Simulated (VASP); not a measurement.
A convergence study with VASP on WS2 (space group R3m): one setting is varied, all else stays as given below, so the limit is that of these other settings.

```xyz
3
Lattice="1.5924 0.9194 6.4898 -1.5924 0.9194 6.4898 0.0000 -1.8388 6.4898" Properties=species:S:1:pos:R:3 pbc="T T T"
W      0.0000     0.0000     0.0130
S      0.0000     0.0000     8.0625
S      0.0000     0.0000     4.9437
```

Computed with PBE GGA, VASP's PBE PAW potentials (set 64) (plane waves; VASP). The tightest run used: 550 eV cut-off, 10×10×10 Monkhorst-Pack mesh, Gaussian smearing of 0.050 eV, potentials W_sv S.

Q: The settings run are 1×1×1 mesh; 2×2×2 mesh; 3×3×3 mesh; 4×4×4 mesh; 5×5×5 mesh; 6×6×6 mesh; 7×7×7 mesh; 8×8×8 mesh; 9×9×9 mesh; 10×10×10 mesh. From which on does the energy per atom stay within 0.002 eV/atom of the tightest run?

A: From 5×5×5 mesh on: it is off by 0.0001 there and by no more than 0.002 in any finer run, while 4×4×4 mesh is off by 0.0176.
| setting | E (eV/atom) | pressure (GPa) | largest force (eV/Å) | irreducible k-points | difference judged (eV/atom) |
|---|---|---|---|---|---|
| 1×1×1 mesh | -5.0229 | 15.65 | 2.984 | 1 | 2.8642 |
| 2×2×2 mesh | -7.5539 | 4.42 | 0.613 | 2 | 0.3331 |
| 3×3×3 mesh | -7.8741 | 1.77 | 0.012 | 6 | 0.0129 |
| 4×4×4 mesh | -7.9046 | 1.40 | 0.151 | 10 | 0.0176 |
| 5×5×5 mesh | -7.8871 | 1.77 | 0.204 | 19 | 0.0001 |
| 6×6×6 mesh | -7.8863 | 1.77 | 0.212 | 28 | 0.0008 |
| 7×7×7 mesh | -7.8873 | 1.76 | 0.205 | 44 | 0.0003 |
| 8×8×8 mesh | -7.8870 | 1.76 | 0.207 | 60 | 0.0001 |
| 9×9×9 mesh | -7.8869 | 1.76 | 0.207 | 85 | 0.0001 |
| 10×10×10 mesh | -7.8870 | 1.76 | 0.206 | 110 | 0.0000 |

Left out are rungs that failed or repeat a setting and relaxations that didn't move; long series are thinned to 24 rows.

The structure comes from a computed database's WS2 entry (R3m); how it stands against other phases isn't given here. The cell was not relaxed at this level, forces remain on its atoms.
